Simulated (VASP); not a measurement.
# Dielectric function of SnSe2, part 2 of 3

What does the band structure of SnSe2 give for its optical response? The cell is of the CdI2 type, one of the forms listed for this formula. The start is a cell from a database of measured crystal structures.

VASP 6.6.1, plane waves and PAW; the level of theory is named at each step.

So far, gap on the k-mesh (eV): step 2 (ground state) 0.802; step 3 (spectrum) 0.775.

## 4. Static response with local fields

Level of this step: PBE; plane waves and PAW (Sn_d, Se) (VASP).

Perturbation theory (LEPSILON) gives the dielectric tensor with local fields, and the Born charges.

INCAR

```
SYSTEM = SnSe2
PREC = Accurate
ENCUT = 400
EDIFF = 1E-08
NELM = 100
ISMEAR = 0
SIGMA = 0.01
LREAL = .FALSE.
ALGO = Normal
GGA = PE
NBANDS = 19
LWAVE = .FALSE.
LCHARG = .FALSE.
KPAR = 4
LEPSILON = .TRUE.
```

POSCAR

```
SnSe2
1.0
    3.8110000000      0.0000000000      0.0000000000
   -1.9055000000      3.3004228138      0.0000000000
    0.0000000000      0.0000000000      6.1360000000
Sn Se
1 2
Direct
    0.0000000000      0.0000000000      0.0000000000
    0.6666666667      0.3333333333      0.7510000000
    0.3333333333      0.6666666667      0.2490000000
```

KPOINTS

```
Automatic mesh
0
Gamma
10 10 5
0 0 0
```

PAW data sets: Sn_d and Se (PBE family, release 64).

Command:

```console
$ mpirun -np 4 vasp_std
```

The log of the run:

```text
[... set-up lines as in an earlier step ...]
 entering main loop
       N       E                     dE             d eps       ncg     rms          rms(c)
DAV:   1     0.182471561542E+03    0.18247E+03   -0.10691E+04  2219   0.132E+03
DAV:   2     0.773556770348E+01   -0.17474E+03   -0.16934E+03  2409   0.338E+02
DAV:   3    -0.114042069639E+02   -0.19140E+02   -0.18586E+02  2706   0.107E+02
DAV:   4    -0.120081571885E+02   -0.60395E+00   -0.60314E+00  2639   0.202E+01
DAV:   5    -0.120222476518E+02   -0.14090E-01   -0.14089E-01  2950   0.318E+00    0.525E+00
DAV:   6    -0.117654928597E+02    0.25675E+00   -0.50963E-01  3322   0.786E+00    0.338E+00
DAV:   7    -0.117444468852E+02    0.21046E-01   -0.17516E-01  2611   0.277E+00    0.999E-01
DAV:   8    -0.117441163949E+02    0.33049E-03   -0.13008E-02  2729   0.120E+00    0.288E-01
DAV:   9    -0.117446114564E+02   -0.49506E-03   -0.15541E-03  2441   0.297E-01    0.876E-02
DAV:  10    -0.117446215439E+02   -0.10088E-04   -0.11444E-04  2948   0.796E-02    0.348E-02
DAV:  11    -0.117446539098E+02   -0.32366E-04   -0.44716E-05  2348   0.389E-02    0.639E-03
DAV:  12    -0.117446548661E+02   -0.95631E-06   -0.23504E-06  2973   0.119E-02    0.587E-03
DAV:  13    -0.117446554076E+02   -0.54153E-06   -0.22928E-06  2357   0.849E-03    0.251E-03
DAV:  14    -0.117446554832E+02   -0.75614E-07   -0.59622E-08  2683   0.151E-03    0.130E-03
DAV:  15    -0.117446555349E+02   -0.51716E-07   -0.24772E-08  2053   0.971E-04    0.319E-04
DAV:  16    -0.117446555639E+02   -0.28927E-07   -0.43541E-09  1820   0.377E-04    0.135E-04
DAV:  17    -0.117446555617E+02    0.21178E-08   -0.39939E-10  1258   0.138E-04
   1 F= -.11744656E+02 E0= -.11744656E+02  d E =-.981118E-34
 Linear response reoptimize wavefunctions to high precision
DAV:   1    -0.117446555607E+02    0.10123E-08   -0.12270E-10  1399   0.821E-05
DAV:   2    -0.117446555607E+02   -0.19554E-10   -0.24746E-11  1213   0.437E-05
 Linear response G [H, r] |phi>, progress :
  Direction:   1
       N       E                     dE             d eps       ncg     rms
RMM:   1    -0.520925020672E+02   -0.52093E+02    0.11079E+03  2638   0.308E+02
RMM:   2    -0.906965925009E+02   -0.38604E+02   -0.51887E+01  4365   0.439E+01
RMM:   3    -0.909336942754E+02   -0.23710E+00   -0.11443E+00  4410   0.106E+01
RMM:   4    -0.910010519791E+02   -0.67358E-01   -0.19179E-01  4730   0.313E+00
RMM:   5    -0.910054186737E+02   -0.43667E-02   -0.16695E-02  4814   0.121E+00
RMM:   6    -0.910081979984E+02   -0.27793E-02   -0.12117E-02  4875   0.456E-01
RMM:   7    -0.910082192169E+02   -0.21219E-04   -0.12850E-03  4925   0.180E-01
RMM:   8    -0.910082809935E+02   -0.61777E-04    0.11287E-04  4999   0.756E-02
RMM:   9    -0.910082851646E+02   -0.41711E-05    0.28293E-04  4981   0.290E-02
RMM:  10    -0.910082882935E+02   -0.31289E-05    0.39817E-04  4895   0.130E-02
RMM:  11    -0.910082904875E+02   -0.21940E-05    0.11535E-04  4558   0.649E-03
RMM:  12    -0.910082901227E+02    0.36479E-06   -0.81121E-05  3748   0.338E-03
RMM:  13    -0.910082900421E+02    0.80618E-07    0.10793E-05  3125   0.214E-03
RMM:  14    -0.910082901946E+02   -0.15255E-06   -0.66923E-05  2795   0.159E-03
RMM:  15    -0.910082902129E+02   -0.18322E-07    0.70831E-06  2452   0.134E-03
RMM:  16    -0.910082903824E+02   -0.16951E-06   -0.69562E-05  2258   0.121E-03
RMM:  17    -0.910082902124E+02    0.17004E-06    0.21016E-05  2176   0.115E-03
RMM:  18    -0.910082905810E+02   -0.36864E-06   -0.68309E-05  2124   0.110E-03
RMM:  19    -0.910082900960E+02    0.48503E-06   -0.22177E-05  2057   0.106E-03
RMM:  20    -0.910082904440E+02   -0.34803E-06   -0.30464E-05  2033   0.105E-03
 Linear response G [H, r] |phi>, progress :
  Direction:   2
       N       E                     dE             d eps       ncg     rms
RMM:   1    -0.541862503415E+02   -0.54186E+02    0.10747E+03  2667   0.305E+02
RMM:   2    -0.881899584178E+02   -0.34004E+02   -0.50761E+01  4326   0.432E+01
RMM:   3    -0.883874557809E+02   -0.19750E+00   -0.14195E+00  4379   0.106E+01
RMM:   4    -0.884464779329E+02   -0.59022E-01   -0.21331E-01  4738   0.314E+00
RMM:   5    -0.884495120007E+02   -0.30341E-02   -0.12392E-02  4833   0.114E+00
RMM:   6    -0.884528154673E+02   -0.33035E-02   -0.10021E-02  4932   0.410E-01
RMM:   7    -0.884528512585E+02   -0.35791E-04   -0.77694E-04  4946   0.155E-01
RMM:   8    -0.884529098119E+02   -0.58553E-04   -0.15458E-03  4984   0.598E-02
RMM:   9    -0.884529147466E+02   -0.49348E-05    0.75890E-04  5006   0.250E-02
RMM:  10    -0.884529172564E+02   -0.25097E-05    0.26920E-04  4892   0.116E-02
RMM:  11    -0.884529161349E+02    0.11214E-05    0.27296E-04  4535   0.535E-03
RMM:  12    -0.884529172342E+02   -0.10993E-05    0.10019E-04  3776   0.308E-03
RMM:  13    -0.884529158753E+02    0.13589E-05    0.64225E-05  3134   0.206E-03
RMM:  14    -0.884529164027E+02   -0.52739E-06    0.44220E-05  2775   0.166E-03
RMM:  15    -0.884529169657E+02   -0.56306E-06    0.75113E-06  2527   0.152E-03
RMM:  16    -0.884529160236E+02    0.94208E-06    0.21311E-05  2357   0.145E-03
RMM:  17    -0.884529163750E+02   -0.35134E-06    0.97833E-06  2228   0.140E-03
RMM:  18    -0.884529158857E+02    0.48923E-06    0.35061E-05  2144   0.138E-03
RMM:  19    -0.884529172330E+02   -0.13473E-05    0.66728E-06  2066   0.136E-03
 Linear response G [H, r] |phi>, progress :
  Direction:   3
       N       E                     dE             d eps       ncg     rms
RMM:   1    -0.647271115802E+02   -0.64727E+02    0.10398E+03  2679   0.308E+02
RMM:   2    -0.895149335433E+02   -0.24788E+02   -0.50664E+01  4223   0.428E+01
RMM:   3    -0.897312097846E+02   -0.21628E+00   -0.11204E+00  4416   0.105E+01
RMM:   4    -0.898102100245E+02   -0.79000E-01   -0.19483E-01  4757   0.306E+00
RMM:   5    -0.898117832300E+02   -0.15732E-02    0.48340E-03  4812   0.117E+00
RMM:   6    -0.898162804279E+02   -0.44972E-02   -0.87027E-03  4850   0.413E-01
RMM:   7    -0.898163299063E+02   -0.49478E-04   -0.70517E-04  4890   0.159E-01
RMM:   8    -0.898163958187E+02   -0.65912E-04   -0.43396E-04  4932   0.642E-02
RMM:   9    -0.898163976563E+02   -0.18376E-05    0.86647E-05  4913   0.237E-02
RMM:  10    -0.898164001962E+02   -0.25399E-05    0.77289E-05  4820   0.102E-02
RMM:  11    -0.898164002946E+02   -0.98437E-07    0.45243E-05  4445   0.469E-03
RMM:  12    -0.898164003889E+02   -0.94305E-07    0.38410E-05  3666   0.224E-03
RMM:  13    -0.898164004009E+02   -0.11991E-07    0.12542E-05  3218   0.110E-03
RMM:  14    -0.898164004080E+02   -0.70460E-08   -0.91100E-06  2952   0.681E-04
RMM:  15    -0.898164004419E+02   -0.33914E-07   -0.86776E-06  2642   0.481E-04
[...]
RMM:   4    -0.236322224448E+01   -0.24164E-03   -0.77442E-04  4457   0.142E-01
RMM:   5    -0.236325975755E+01   -0.37513E-04   -0.14052E-04  4655   0.433E-02
RMM:   6    -0.236326183571E+01   -0.20782E-05   -0.13639E-05  4581   0.128E-02
RMM:   7    -0.236326207972E+01   -0.24401E-06   -0.10390E-06  4630   0.374E-03
RMM:   8    -0.236326212475E+01   -0.45032E-07   -0.31773E-07  4424   0.136E-03
RMM:   9    -0.236326212313E+01    0.16191E-08    0.19285E-07  3761   0.497E-04
RMM:  10    -0.236326213447E+01   -0.11340E-07    0.62051E-08  2615   0.238E-04
RMM:  11    -0.236326213538E+01   -0.91287E-09   -0.38902E-08  2104   0.145E-04
 change of polarisation eV/A/(eV/A) component  1 :     4.727    -1.280    -0.110
 dielectric tensor                  component  1 :    12.082    -3.002    -0.258
 Linear response to external field (no local field effect), progress :
  Direction:   2
       N       E                     dE             d eps       ncg     rms          rms(c)
RMM:   1    -0.103241598183E+01   -0.10324E+01   -0.88485E-02  2953   0.993E+00
RMM:   2    -0.225461589336E+01   -0.12222E+01   -0.12877E-01  4291   0.228E+00
RMM:   3    -0.227514198905E+01   -0.20526E-01   -0.14173E-02  4373   0.491E-01
RMM:   4    -0.227533501894E+01   -0.19303E-03   -0.73918E-04  4493   0.138E-01
RMM:   5    -0.227537085280E+01   -0.35834E-04   -0.15194E-04  4654   0.417E-02
RMM:   6    -0.227537307888E+01   -0.22261E-05   -0.15794E-05  4581   0.133E-02
RMM:   7    -0.227537345288E+01   -0.37400E-06   -0.18326E-06  4704   0.430E-03
RMM:   8    -0.227537350126E+01   -0.48382E-07    0.76784E-08  4394   0.141E-03
RMM:   9    -0.227537351258E+01   -0.11315E-07    0.61974E-07  3772   0.478E-04
RMM:  10    -0.227537351160E+01    0.97642E-09   -0.47801E-07  2643   0.225E-04
RMM:  11    -0.227537351126E+01    0.33774E-09    0.11522E-07  2105   0.135E-04
RMM:  12    -0.227537351033E+01    0.93582E-09   -0.66564E-08  1738   0.976E-05
 change of polarisation eV/A/(eV/A) component  2 :    -1.280     4.551    -0.597
 dielectric tensor                  component  2 :    -3.002    11.670    -1.400
 Linear response to external field (no local field effect), progress :
  Direction:   3
       N       E                     dE             d eps       ncg     rms          rms(c)
RMM:   1    -0.110953498032E+01   -0.11095E+01   -0.16667E+00  3073   0.924E+00
RMM:   2    -0.217800391191E+01   -0.10685E+01   -0.19325E-01  4310   0.220E+00
RMM:   3    -0.218985992355E+01   -0.11856E-01   -0.83908E-03  4362   0.441E-01
RMM:   4    -0.219011701875E+01   -0.25710E-03   -0.49535E-04  4419   0.118E-01
RMM:   5    -0.219013228354E+01   -0.15265E-04   -0.49833E-05  4635   0.342E-02
RMM:   6    -0.219013311136E+01   -0.82783E-06   -0.38172E-06  4556   0.956E-03
RMM:   7    -0.219013317338E+01   -0.62015E-07   -0.47370E-07  4599   0.285E-03
RMM:   8    -0.219013317937E+01   -0.59912E-08   -0.94925E-07  4320   0.927E-04
RMM:   9    -0.219013317894E+01    0.42625E-09   -0.23153E-06  3661   0.340E-04
RMM:  10    -0.219013317704E+01    0.19021E-08    0.73068E-08  2577   0.165E-04
 change of polarisation eV/A/(eV/A) component  3 :    -0.110    -0.597     4.380
 dielectric tensor                  component  3 :    -0.258    -1.400    11.270
 Linear response to external field, progress :
  Direction:   1
       N       E                     dE             d eps       ncg     rms          rms(c)
RMM:   1    -0.989782521282E+00   -0.98978E+00    0.60232E-01  7283   0.101E+01
RMM:   2    -0.230134529734E+01   -0.13116E+01   -0.16911E-01 10403   0.234E+00    0.224E+00
RMM:   3    -0.222974217709E+01    0.71603E-01   -0.11627E-01  9736   0.169E+00    0.120E+00
RMM:   4    -0.230298992806E+01   -0.73248E-01   -0.91727E-02 10139   0.151E+00    0.318E-01
RMM:   5    -0.234765960773E+01   -0.44670E-01   -0.39480E-03 10180   0.411E-01    0.473E-02
RMM:   6    -0.234667078277E+01    0.98882E-03   -0.23728E-04 10984   0.114E-01    0.289E-02
RMM:   7    -0.234955830380E+01   -0.28875E-02   -0.52497E-05 10331   0.439E-02    0.360E-03
RMM:   8    -0.234989662879E+01   -0.33832E-03   -0.24779E-06 11284   0.127E-02    0.194E-03
RMM:   9    -0.234995059526E+01   -0.53966E-04    0.77161E-07 10681   0.468E-03    0.427E-04
RMM:  10    -0.234993246324E+01    0.18132E-04   -0.43487E-07 10787   0.166E-03    0.166E-04
RMM:  11    -0.234993290090E+01   -0.43766E-06   -0.69440E-07 11037   0.702E-04    0.450E-05
RMM:  12    -0.234993457998E+01   -0.16791E-05   -0.51675E-07  9798   0.238E-04    0.259E-05
RMM:  13    -0.234993435145E+01    0.22853E-06   -0.81373E-08  6049   0.878E-05    0.168E-05
RMM:  14    -0.234993404680E+01    0.30465E-06    0.88327E-08  4464   0.574E-05    0.208E-06
 change of polarisation eV/A/(eV/A) component  1 :     4.360    -0.884     0.002
 dielectric tensor                  component  1 :    11.222    -2.073     0.006
 Linear response to external field, progress :
  Direction:   2
       N       E                     dE             d eps       ncg     rms          rms(c)
RMM:   1    -0.101494000631E+01   -0.10149E+01    0.35074E-01  7212   0.100E+01
RMM:   2    -0.230015391389E+01   -0.12852E+01   -0.15573E-01 10459   0.231E+00    0.224E+00
RMM:   3    -0.222981584028E+01    0.70338E-01   -0.11606E-01  9719   0.168E+00    0.120E+00
RMM:   4    -0.230350381498E+01   -0.73688E-01   -0.93852E-02 10131   0.151E+00    0.316E-01
RMM:   5    -0.234694269645E+01   -0.43439E-01   -0.40082E-03 10285   0.412E-01    0.445E-02
RMM:   6    -0.234670854421E+01    0.23415E-03   -0.26446E-04 10993   0.117E-01    0.277E-02
RMM:   7    -0.234950814331E+01   -0.27996E-02   -0.49353E-05 10411   0.436E-02    0.339E-03
RMM:   8    -0.234989120364E+01   -0.38306E-03   -0.98594E-06 11439   0.132E-02    0.177E-03
RMM:   9    -0.234995113293E+01   -0.59929E-04    0.33118E-06 10761   0.477E-03    0.453E-04
RMM:  10    -0.234993079012E+01    0.20343E-04    0.33009E-06 10953   0.174E-03    0.174E-04
RMM:  11    -0.234993217997E+01   -0.13899E-05   -0.14327E-07 11249   0.697E-04    0.695E-05
RMM:  12    -0.234993409391E+01   -0.19139E-05   -0.41242E-07  9634   0.251E-04    0.253E-05
RMM:  13    -0.234993340583E+01    0.68808E-06   -0.83585E-08  7212   0.101E-04    0.134E-05
RMM:  14    -0.234993315906E+01    0.24677E-06   -0.32579E-08  4262   0.570E-05    0.462E-06
 change of polarisation eV/A/(eV/A) component  2 :    -0.883     4.360     0.000
 dielectric tensor                  component  2 :    -2.070    11.222     0.000
 Linear response to external field, progress :
  Direction:   3
       N       E                     dE             d eps       ncg     rms          rms(c)
RMM:   1    -0.110953498031E+01   -0.11095E+01   -0.16667E+00  3073   0.924E+00
RMM:   2    -0.217800405719E+01   -0.10685E+01   -0.19325E-01  4309   0.220E+00    0.282E+00
RMM:   3    -0.170673159953E+01    0.47127E+00   -0.45624E-01  3993   0.248E+00    0.905E-01
RMM:   4    -0.172128337023E+01   -0.14552E-01   -0.55771E-02  4149   0.965E-01    0.518E-01
RMM:   5    -0.176881912954E+01   -0.47536E-01   -0.16289E-02  3928   0.672E-01    0.119E-01
RMM:   6    -0.177254919154E+01   -0.37301E-02   -0.13030E-03  4441   0.203E-01    0.616E-02
RMM:   7    -0.178050183913E+01   -0.79526E-02   -0.32137E-04  4179   0.102E-01    0.210E-02
RMM:   8    -0.178049511122E+01    0.67279E-05   -0.18745E-05  4477   0.257E-02    0.808E-03
RMM:   9    -0.178070350332E+01   -0.20839E-03    0.10740E-05  4232   0.113E-02    0.151E-03
RMM:  10    -0.178069913639E+01    0.43669E-05    0.32488E-06  4628   0.357E-03    0.818E-04
RMM:  11    -0.178071151321E+01   -0.12377E-04    0.57533E-06  4165   0.159E-03    0.182E-04
RMM:  12    -0.178071412054E+01   -0.26073E-05    0.20468E-06  4509   0.564E-04    0.132E-04
RMM:  13    -0.178071394593E+01    0.17461E-06    0.77118E-07  3716   0.174E-04    0.588E-05
RMM:  14    -0.178071366740E+01    0.27853E-06    0.18890E-07  3114   0.718E-05    0.245E-05
RMM:  15    -0.178071335300E+01    0.31440E-06    0.25278E-09  1596   0.441E-05    0.531E-06
 change of polarisation eV/A/(eV/A) component  3 :    -0.146    -0.522     3.327
 dielectric tensor                  component  3 :    -0.341    -1.224     8.802
 Born effective charges drift removed
```

Wall time 1.9 min (4 MPI ranks of AMD EPYC 9R45, shared host); peak memory 1.9 GiB; 7.3 min of CPU time.

OUTCAR, selected parts (step 4):

```text
The static configuration has the point symmetry D_3d.

 Found     58 irreducible k-points:

   k-points           NKPTS =     58   k-points in BZ     NKDIM =     58   number of bands    NBANDS=     19

   NELECT =      26.0000    total number of electrons

  Total        2.4500877      2.4500877      3.1860208      0.0000000      0.0000000      0.0000000
  in kB       50.8625731     50.8625731     66.1401704      0.0000000      0.0000000      0.0000000
  external PRESSURE =      55.9551055 kB  Pullay stress =       0.0000000 kB

 POSITION                                       TOTAL-FORCE (eV/Angst)
 -----------------------------------------------------------------------------------
      0.00000      0.00000      0.00000        -0.000000      0.000000      0.000000
      1.90550      1.10014      4.60814         0.000000     -0.000000     -0.809255
     -0.00000      2.20028      1.52786        -0.000000      0.000000      0.809255
 -----------------------------------------------------------------------------------
    total drift:                                0.000000      0.000000     -0.000000

 MACROSCOPIC STATIC DIELECTRIC TENSOR (including local field effects in DFT)
 ------------------------------------------------------
          11.222056     0.000000     0.000000
           0.000000    11.222056     0.000000
           0.000000     0.000000     8.801539
 ------------------------------------------------------

 PIEZOELECTRIC TENSOR (including local field effects)  for field in x, y, z        (C/m^2)
          XX          YY          ZZ          XY          YZ          ZX
  --------------------------------------------------------------------------------
  x     0.00000     0.00000     0.00000     0.00000     0.00000     0.00000
  y     0.00000     0.00000     0.00000     0.00000     0.00000     0.00000
  z     0.00000     0.00000     0.00000     0.00000     0.00000     0.00000

 BORN EFFECTIVE CHARGES (including local field effects) (in |e|, cummulative output)
 ---------------------------------------------------------------------------------
 ion    1
    1     5.08421     0.00000     0.00000
    2     0.00000     5.08421    -0.00000
    3    -0.00000     0.00000     1.87066
 ion    2
    1    -2.54210     0.00000     0.00000
    2     0.00000    -2.54210     0.00000
    3     0.00000     0.00000    -0.93533
 ion    3
    1    -2.54210     0.00000     0.00000
    2     0.00000    -2.54210     0.00000
    3     0.00000     0.00000    -0.93533

[... 8 parts as in an earlier step ...]
```

Energies printed during the response cycles are not total energies of the cell. The dielectric response converges more slowly with the mesh than energies do, so tensor and charges may still move on a finer one.

Numbers from this step:

| Property | Result |
| --- | --- |
| Fermi energy | 4.286 eV |
| pressure | 5.596 GPa |

Electronic dielectric tensor with local fields:

```
11.22  0.00  0.00
 0.00 11.22  0.00
 0.00  0.00  8.80
```

Born effective charge (e), principal values of the symmetric part by kind of site:

| atom | atoms with these values | low | middle | high | mean |
| --- | --- | --- | --- | --- | --- |
| Sn1 | 1 | 1.87 | 5.08 | 5.08 | 4.01 |
| Se2 | 2 | -2.54 | -2.54 | -0.94 | -2.01 |

In full for Se2:

```
-2.54  0.00  0.00
 0.00 -2.54  0.00
 0.00  0.00 -0.94
```

The mean electronic (clamped-ion) dielectric constant is 10.4. No finer mesh was run, so at a direct gap of this size the value isn't shown to be converged.

(Part 2 of 3 ends here.)

[Lines on the potential files, build, host, timing and source positions are cut from VASP's logs without a mark.]

[Logs are printed without paths, hosts, clocks, repeated set-up lines and the standing remarks that a program may print on its own settings, such as how far it seeks lower states.]

[Hosts, paths, dates, database ids (printed as entryN), source tags and the programs' standing remarks are cut or masked in the printed files.]
